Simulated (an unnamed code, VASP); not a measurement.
## InS: VASP beside the unnamed code

One calculation is typed for both programs; each brings its own data sets and cutoff. How far apart do they land? The structure shown is the end of the VASP relaxation below.

Method: plane waves, with VASP 6.6.1 beside it; single point at PBE and band structure at PBE, in the unnamed code.

## Step 1: Set-up

The cell holds 4 atoms: 2 In and 2 S. Its edges and angles: a = 3.789 Å, b = 3.789 Å, c = 13.000 Å, α = 90.0°, β = 90.0°, γ = 120.0°. Vacuum lies along c.

Coordinates:

```xyz
4
Lattice="3.7888 0.0000 0.0000 -1.8944 3.2812 0.0000 0.0000 0.0000 13.0000" Properties=species:S:1:pos:R:3
In    0.0000    2.1875    7.9076
In    0.0000    2.1875    5.0924
S     1.8944    1.0937    9.1584
S     1.8944    1.0937    3.8416
```

## Step 2: VASP: relaxation, PBE

This run makes the geometry at which the two programs are then compared.

Lines of VASP's logs that name or quote its potential files are left out.

INCAR reads:

```
SYSTEM = InS
PREC = Accurate
ENCUT = 400
EDIFF = 1E-06
NELM = 100
ISMEAR = 0
SIGMA = 0.05
LREAL = .FALSE.
ALGO = Normal
GGA = PE
NBANDS = 25
LWAVE = .FALSE.
LCHARG = .FALSE.
KPAR = 4
IBRION = 2
NSW = 60
ISIF = 2
EDIFFG = -0.01
```

POSCAR reads:

```
InS
1.0
    3.7888400000      0.0000000000      0.0000000000
   -1.8944200000      3.2812316909      0.0000000000
    0.0000000000      0.0000000000     13.0000000000
In S
2 2
Direct
    0.3333333333      0.6666666667      0.6092307692
    0.3333333333      0.6666666667      0.3907692308
    0.6666666667      0.3333333333      0.6867046153
    0.6666666667      0.3333333333      0.3132953847
```

KPOINTS reads:

```
Automatic mesh
0
Gamma
6 6 1
0 0 0
```

Potentials, in the order of the species: In_d and S (PBE family, release 64).

The run is started by

```console
$ mpirun -np 8 vasp_std
```

Numbers of over 12 decimals in the logs are rounded to 6 here.

What it wrote:

```text
[banner, memory and clock lines left out]
running    8 mpi-ranks, on    1 nodes
 distrk:  each k-point on    2 cores,    4 groups
 distr:  one band on    1 cores,    2 groups

 POSCAR found type information on POSCAR InS
 POSCAR found :  2 types and       4 ions
|                                                                             |
|           W    W    AA    RRRRR   N    N  II  N    N   GGGG   !!!           |
|           W    W   A  A   R    R  NN   N  II  NN   N  G    G  !!!           |
|           W    W  A    A  R    R  N N  N  II  N N  N  G       !!!           |
|           W WW W  AAAAAA  RRRRR   N  N N  II  N  N N  G  GGG   !            |
|           WW  WW  A    A  R   R   N   NN  II  N   NN  G    G                |
|           W    W  A    A  R    R  N    N  II  N    N   GGGG   !!!           |
|                                                                             |
|     For optimal performance we recommend to set                             |
|       NCORE = 2 up to number-of-cores-per-socket                            |
|     NCORE specifies how many cores store one orbital (NPAR=cpu/NCORE).      |
|     This setting can greatly improve the performance of VASP for DFT.       |
|     The default, NCORE=1 might be grossly inefficient on modern             |
|     multi-core architectures or massively parallel machines. Do your        |
|     Unfortunately you need to use the default for GW and RPA                |
|     calculations (for HF NCORE is supported but not extensively tested      |
|     yet).                                                                   |
|                                                                             |

 LDA part: xc-table for (Slater+PW92), standard interpolation
|                                                                             |
|           W    W    AA    RRRRR   N    N  II  N    N   GGGG   !!!           |
|           W    W   A  A   R    R  NN   N  II  NN   N  G    G  !!!           |
|           W    W  A    A  R    R  N N  N  II  N N  N  G       !!!           |
|           W WW W  AAAAAA  RRRRR   N  N N  II  N  N N  G  GGG   !            |
|           WW  WW  A    A  R   R   N   NN  II  N   NN  G    G                |
|           W    W  A    A  R    R  N    N  II  N    N   GGGG   !!!           |
|                                                                             |
|     The number of bands has been changed from the values supplied in        |
|     The orbitals not found in the WAVECAR file will be initialized with     |
|     random numbers, which is usually adequate. For correlated               |
|     calculations, however, you should redo the groundstate calculation.     |
|     I found NBANDS = 25. Now, NBANDS = 26.                                  |
|                                                                             |

 POSCAR, INCAR and KPOINTS ok, starting setup
 FFT: planning ... GRIDC
 FFT: planning ... GRID_SOFT
 FFT: planning ... GRID
 WAVECAR not read
 entering main loop
       N       E                     dE             d eps       ncg     rms          rms(c)
DAV:   1     0.316913967474E+03    0.31691E+03   -0.15386E+04   364   0.122E+03
DAV:   2     0.228384807100E+02   -0.29408E+03   -0.28620E+03   390   0.328E+02
DAV:   3    -0.140897810000E+02   -0.36928E+02   -0.36675E+02   460   0.140E+02
DAV:   4    -0.156981457993E+02   -0.16084E+01   -0.16039E+01   468   0.335E+01
DAV:   5    -0.157697043061E+02   -0.71559E-01   -0.71544E-01   552   0.625E+00    0.118E+01
DAV:   6    -0.149623219543E+02    0.80738E+00   -0.16102E+00   514   0.195E+01    0.720E+00
DAV:   7    -0.149391388765E+02    0.23183E-01   -0.98146E-01   546   0.757E+00    0.185E+00
DAV:   8    -0.149248719006E+02    0.14267E-01   -0.13650E-01   564   0.452E+00    0.197E+00
DAV:   9    -0.149260524390E+02   -0.11805E-02   -0.10807E-02   422   0.606E-01    0.122E+00
DAV:  10    -0.149263478327E+02   -0.29539E-03   -0.19268E-03   520   0.620E-01    0.696E-01
DAV:  11    -0.149262446063E+02    0.10323E-03   -0.13465E-03   502   0.352E-01    0.160E-01
DAV:  12    -0.149262599766E+02   -0.15370E-04   -0.15982E-04   446   0.726E-02    0.108E-01
DAV:  13    -0.149263248123E+02   -0.64836E-04   -0.20952E-04   534   0.136E-01    0.858E-02
DAV:  14    -0.149263279812E+02   -0.31689E-05   -0.31460E-05   444   0.328E-02    0.867E-02
DAV:  15    -0.149263283704E+02   -0.38921E-06   -0.10150E-06   294   0.750E-03
   1 F= -.14926328E+02 E0= -.14926328E+02  d E =-.149263E+02
[...]
2 F= -.15286439E+02 E0= -.15286439E+02  d E =-.360110E+00
[...]
3 F= -.15286453E+02 E0= -.15286453E+02  d E =-.360125E+00
[...]
4 F= -.15333084E+02 E0= -.15333084E+02  d E =-.466309E-01
[...]
5 F= -.15393627E+02 E0= -.15393627E+02  d E =-.107173E+00
 curvature:  -2.00 expect dE=-0.159E-02 dE for cont linesearch -0.158E-02
 ZBRENT: extrapolating
 opt :   4.2643  next Energy=   -15.395538 (dE=-0.109E+00)
 bond charge predicted
       N       E                     dE             d eps       ncg     rms          rms(c)
DAV:   1    -0.153864646778E+02    0.71620E-02   -0.18211E+00   370   0.716E+00    0.631E-01
DAV:   2    -0.153959910688E+02   -0.95264E-02   -0.10339E-01   518   0.250E+00    0.208E-01
DAV:   3    -0.153958386751E+02    0.15239E-03   -0.17078E-03   496   0.297E-01    0.189E-01
DAV:   4    -0.153957841454E+02    0.54530E-04   -0.27997E-04   548   0.123E-01    0.109E-01
DAV:   5    -0.153957717448E+02    0.12401E-04   -0.54863E-05   538   0.630E-02    0.426E-02
DAV:   6    -0.153957704046E+02    0.13402E-05   -0.97019E-06   382   0.177E-02    0.258E-02
DAV:   7    -0.153957710136E+02   -0.60903E-06   -0.26174E-06   316   0.163E-02
   6 F= -.15395771E+02 E0= -.15395771E+02  d E =-.109318E+00
 curvature:  -2.41 expect dE=-0.364E-04 dE for cont linesearch -0.356E-04
 trial: gam=-0.01628 g(F)=  0.151E-04 g(S)=  0.000E+00 ort = 0.928E-03 (trialstep = 0.165E+01)
 search vector abs. value=  0.344E-06
 reached required accuracy - stopping structural energy minimisation
```

From OUTCAR (step 2):

```text
ion  position               nearest neighbor table
   1  0.333  0.667  0.609-   3 2.41   3 2.41   3 2.41   2 2.84
   2  0.333  0.667  0.391-   4 2.41   4 2.41   4 2.41   1 2.84
   3  0.667  0.333  0.687-   1 2.41   1 2.41   1 2.41
   4  0.667  0.333  0.313-   2 2.41   2 2.41   2 2.41

  LATTYP: Found a hexagonal cell.
 ALAT       =     3.7888400000
 C/A-ratio  =     3.4311293166

 Subroutine GETGRP returns: Found 12 space group operations
 (whereof 12 operations were pure point group operations)

The static configuration has the point symmetry D_3h.

 Found      7 irreducible k-points:

   k-points           NKPTS =      7   k-points in BZ     NKDIM =      7   number of bands    NBANDS=     26

   dimension x,y,z NGX =    28 NGY =   28 NGZ =   90
   dimension x,y,z NGXF=    56 NGYF=   56 NGZF=  180

   ENCUT  =  400.0 eV  29.40 Ry    5.42 a.u.   6.18  6.18 21.20*2*pi/ulx,y,z

   NELECT =      38.0000    total number of electrons

 k-points in reciprocal lattice and weights: Automatic mesh
   0.00000000  0.00000000  0.00000000       0.028
   0.16666667  0.00000000  0.00000000       0.167
   0.33333333  0.00000000  0.00000000       0.167
   0.50000000  0.00000000  0.00000000       0.083
   0.16666667  0.16666667  0.00000000       0.167
   0.33333333  0.16666667  0.00000000       0.333
   0.33333333  0.33333333  0.00000000       0.056

 average (electrostatic) potential at core
       1-100.0641       2-100.0641       3 -90.2533       4 -90.2533

 E-fermi :   0.3529

 k-point     1 :       0.0000    0.0000    0.0000
  band No.  band energies     occupation
    ...
     15      -0.2573      2.00000
     16      -0.2573      2.00000
     17      -0.2037      2.00000
     18      -0.2037      2.00000
     19       0.0018      2.00000
     20       2.3455      0.00000
     21       3.8701      0.00000
     22       6.0164      0.00000
     23       6.2508      0.00000
     24       6.2508      0.00000
    ...

 k-point     2 :       0.1667    0.0000    0.0000
  band No.  band energies     occupation
    ...
     15      -1.4284      2.00000
     16      -1.2523      2.00000
     17      -0.5558      2.00000
     18      -0.4735      2.00000
     19       0.1021      2.00000
     20       3.1235      0.00000
     21       4.4959      0.00000
     22       5.2929      0.00000
     23       6.1344      0.00000
     24       6.3579      0.00000
    ...

 k-point     3 :       0.3333    0.0000    0.0000
  band No.  band energies     occupation
    ...
     15      -2.5456      2.00000
     16      -1.6405      2.00000
     17      -1.0743      2.00000
     18      -0.9446      2.00000
     19      -0.0691      2.00000
     20       3.0452      0.00000
     21       3.3471      0.00000
     22       5.0050      0.00000
     23       5.5891      0.00000
     24       6.2914      0.00000
    ...

  Total        2.2117654      2.2117654      0.0103949      0.0000000     -0.0000000      0.0000000
  in kB       21.9261881     21.9261881      0.1030490      0.0000000     -0.0000000      0.0000000
  external PRESSURE =      14.6518084 kB  Pullay stress =       0.0000000 kB

  energy-cutoff  :      400.00
  volume of cell :      161.62
      direct lattice vectors                 reciprocal lattice vectors
     3.788840000  0.000000000  0.000000000     0.263933024  0.152381803  0.000000000
    -1.894420000  3.281231691  0.000000000     0.000000000  0.304763605  0.000000000
     0.000000000  0.000000000 13.000000000     0.000000000  0.000000000  0.076923077

 POSITION                                       TOTAL-FORCE (eV/Angst)
 -----------------------------------------------------------------------------------
     -0.00000      2.18749      7.90757        -0.000000      0.000000      0.007721
     -0.00000      2.18749      5.09243        -0.000000     -0.000000     -0.007721
      1.89442      1.09374      9.15842         0.000000      0.000000      0.009835
      1.89442      1.09374      3.84158         0.000000     -0.000000     -0.009835
 -----------------------------------------------------------------------------------
    total drift:                               -0.000001      0.000001     -0.000000

  FREE ENERGIE OF THE ION-ELECTRON SYSTEM (eV)
  ---------------------------------------------------
  free  energy   TOTEN  =       -15.3957710136 eV

  energy  without entropy=      -15.3957710136  energy(sigma->0) =      -15.39577101

 reached required accuracy - stopping structural energy minimisation

[... 3 further parts left out ...]
```

The run keeps the 12 symmetry operations of its start, so it cannot find a distortion of lower symmetry.

## Step 3: unnamed code: single point, PBE

The unnamed code runs on its default PAW (the set named soft_2) files.

The same cell, functional, mesh and smearing now go to the unnamed code, which takes its cutoff from its data sets.

input.yaml reads:

```yaml
crystal:
  lattice:
    - [3.78884, 0.0, 0.0]
    - [-1.89442, 3.28123169, 0.0]
    - [0.0, 0.0, 13.0]
  atoms:
    - { symbol: In, position: [0.33333333, 0.66666667, 0.60827467] }
    - { symbol: In, position: [0.33333333, 0.66666667, 0.39172533] }
    - { symbol: S, position: [0.66666667, 0.33333333, 0.70449355] }
    - { symbol: S, position: [0.66666667, 0.33333333, 0.29550645] }
hamiltonian:
  xc: pbe
  pseudopotentials: { kind: paw }
kpoints:
  mp_grid: { grid: [6, 6, 1] }
scf:
  occupations: { method: gaussian, width: 0.05 }
  n_extra_bands: 5
output:
  forces: true
  eigenvalues: true
```

The run is started by

```console
$ dft run input.yaml --threads 2 --pin off --max-ram 4608MiB --backend cpu --events-out ev --progress --plain --runs-dir out
```

What it wrote:

```text
scf.n_extra_bands = 5 over 19 filled bands (N_el = 38.0): the run solves 24 bands
Engine: dft, aarch64-unknown-linux-gnu
Pseudopotentials: kind: paw
Pseudopotential: In, paw, valence charge 13, recommended cutoff 420 eV (normal), In.paw
Pseudopotential: S, paw, valence charge 6, recommended cutoff 420 eV (normal), S.paw
Functional definition: PBE
  parameter kappa = 0.804
  parameter beta = 0.066725
  exchange = pbe_x(kappa = kappa, mu = beta*pi^2/3)
  correlation = pbe_c(beta = beta)
Crystal: 4 atoms, lattice volume = 161.617 Å³
Basis set: ecut = 420 eV, 3163 PW (Γ), exchange–correlation on 54×54×180 points (8 copies of the dense FFT grid, shifted against one another)
Bands: 24, of which v1, the nominal top of the filled ones, is band 19 counted from 1 (18 counted from 0)
Symmetry: 12 space group operations
Space group: P-6m2 (ITA 187), of the structure as read, at distance tolerance 5.4e-5 Å
k-points: 7 of 36 (time reversal used)
Non-local potential: In, projectors of the file, l = 0: 2, l = 1: 2, l = 2: 2, l = 3: 2
Non-local potential: S, projectors of the file, l = 0: 2, l = 1: 2, l = 2: 2
PAW form: soft (Blöchl's): semilocal exchange-correlation on the pseudo side does not see the compensation charge
PAW one-centre angular grid: In, 590 points (default); XC on 64 Gauss nodes
PAW one-centre angular grid: S, 110 points (default); XC on 64 Gauss nodes
Initial density: superposition of atomic densities (neutral atoms: chi_scale 0, normalization atom), corrected by the library's trained network
Initial wavefunctions: pseudopotential atomic-orbital guess
Functional: x = pbe(κ = 0.804, μ = 0.219515), c = pbe(β = 0.066725)
SCF iter   1: F=—  HF=-13001.867299 eV  |F-HF|=—  |Δ(HF+E_count)|=         —  Δρ=1.64e-3  dr2=9.44e-3  ethr=1.77e-3  ⟨swp⟩=6.7  Hψ=879  notcnv=0
preconditioner: auto → Resta (q_TF=auto, 2.143 Å⁻¹)  ε∞=2.7  [insulator: Δε(μ)=2.223 eV  Ē_g=13.771 eV  σ=0.050 eV  W_gap=1.00  n_scr=26 (ndim 8)  ℏωp=18.0 eV  f_vac=0.366  D(μ)=0.00/eV (n_scr^D=0)  ε∞_Penn≈2.7  vacuum switching on, ρ_ref=1.4e-2 e/Å³]
SCF iter   2: F=—  HF=-13001.864892 eV  |F-HF|=—  |Δ(HF+E_count)|=   2.41e-3  Δρ=5.48e-4  dr2=1.01e-3  ethr=2.48e-5  ⟨swp⟩=2.0  Hψ=363  notcnv=0
SCF iter   3: F=—  HF=-13001.864999 eV  |F-HF|=—  |Δ(HF+E_count)|=   1.07e-4  Δρ=3.10e-4  dr2=1.55e-4  ethr=2.66e-6  ⟨swp⟩=2.6  Hψ=256  notcnv=0
SCF iter   4: F=—  HF=-13001.865277 eV  |F-HF|=—  |Δ(HF+E_count)|=   2.77e-4  Δρ=1.14e-4  dr2=2.64e-5  ethr=4.09e-7  ⟨swp⟩=2.4  Hψ=228  notcnv=0
SCF iter   5: F=—  HF=-13001.865167 eV  |F-HF|=—  |Δ(HF+E_count)|=   1.10e-4  Δρ=2.25e-5  dr2=1.06e-6  ethr=6.95e-8  ⟨swp⟩=2.6  Hψ=266  notcnv=0
SCF iter   6: F=-13001.865168 eV  HF=-13001.865168 eV  |F-HF|=2.98e-8  |Δ(HF+E_count)|=   7.91e-7  Δρ=4.52e-6  dr2=3.41e-8  ethr=2.63e-10  ⟨swp⟩=8.7  Hψ=964  notcnv=0
SCF 1 converged in 6 iterations: F = -13001.865168 eV  dr2 = 3.41e-8
  greatest PAW one-centre occupation: 0.982 electrons in one spin orbital (limit 2), on the In atom at site 0 (counted from 0), in its partial waves of l = 2
SCF converged after 6 iterations
Free energy (F): -13001.865168 eV
Harris-Foulkes:  -13001.865168 eV  (|F-HF|=2.98e-8)
Internal energy: -13001.865168 eV  (E = F + TS)
E sigma→0 (E₀):  -13001.865168 eV
Fermi energy:    2.404078 eV
--- Per-component energies (eV) ---
  E_band       = -297.721040
  E_kinetic    = 699.059449
  E_local      = -7894.575395  (includes V_loc(G=0)·N_el)
  E_nonlocal   = 792.523393
  E_hartree    = 3548.265452
  E_xc         = -623.870495
  E_vxc        = -372.235030  (∫ρ·V_xc dr)
  E_paw        = -9512.031492  (= ΣΔE_a)
  E_vpaw       = -619.022728  (= ΣTr[D̂ρ^β])
  E_aug_tail   = 0.000056  (compensation charges beyond the density's cutoff)
  E_ewald      = -11.236136
  E_smearing   = -0.000000  (= −TS)
  E_closure    = 0.000000  (closes the sum)
  Σ components = -13001.865168   (vs F -13001.865168, Δ=0.00e0)
--- Forces (eV/Å), atoms counted from 1 ---
  atom   1  In    -0.00000000    -0.00000000     0.00850303
  atom   2  In    -0.00000000    -0.00000000    -0.00850303
  atom   3  S      0.00000000     0.00000000     0.00992549
  atom   4  S      0.00000000     0.00000000    -0.00992549
  max |Σ_I F_I| component: 6.48e-17 eV/Å
--- Band table (eV; the first three rows and the last of 7) ---
  k-point 0: bands = [... 15 lower, 0.9231, 0.9767, 0.9767, 1.1852, 3.5201, 5.0485, 7.2082, 7.4196, ... 1 higher]
  k-point 1: bands = [... 15 lower, -0.0719, 0.6244, 0.7068, 1.2861, 4.3004, 5.6731, 6.4709, 7.3047, ... 1 higher]
  k-point 2: bands = [... 15 lower, -0.4524, 0.1056, 0.2354, 1.1148, 4.2237, 4.5267, 6.1809, 6.7626, ... 1 higher]
  k-point 6: bands = [... 15 lower, -1.5157, -0.3892, 0.0032, 0.5293, 4.0282, 4.9623, 5.5729, 6.5234, ... 1 higher]
```

Elapsed: 1.5 s, on 2 threads of Arm Neoverse V2, shared host; peak memory 0.34 GiB.

In the SCF lines HF is the Harris–Foulkes energy and dr2 the Hartree energy of the density residual, in eV; the loop may stop once dr2 is under the threshold and the program's other checks hold. Hψ counts applications of the Hamiltonian.

## Step 4: Side by side

Known differences besides the PAW data sets themselves: the cutoff is 420 eV in the unnamed code and 400 eV in VASP; VASP leaves aspherical gradient terms in its spheres out (LASPH is not set), the unnamed code keeps them. Total energies have different zeros and are not compared.

Compared:

| quantity | unnamed code | VASP | difference |
| --- | --- | --- | --- |
| gap on the k mesh (eV) | 2.234 | 2.243 | -0.009 |

(Part 1 of 2 ends here.)

[Lines on the potential files, build, host, timing and source positions are cut from VASP's logs without a mark.]

[Logs are printed without paths, hosts, clocks, repeated set-up lines and the standing remarks that a program may print on its own settings, such as how far it seeks lower states.]

[Hosts, paths, dates, database ids (printed as entryN), source tags and the programs' standing remarks are cut or masked in the printed files.]
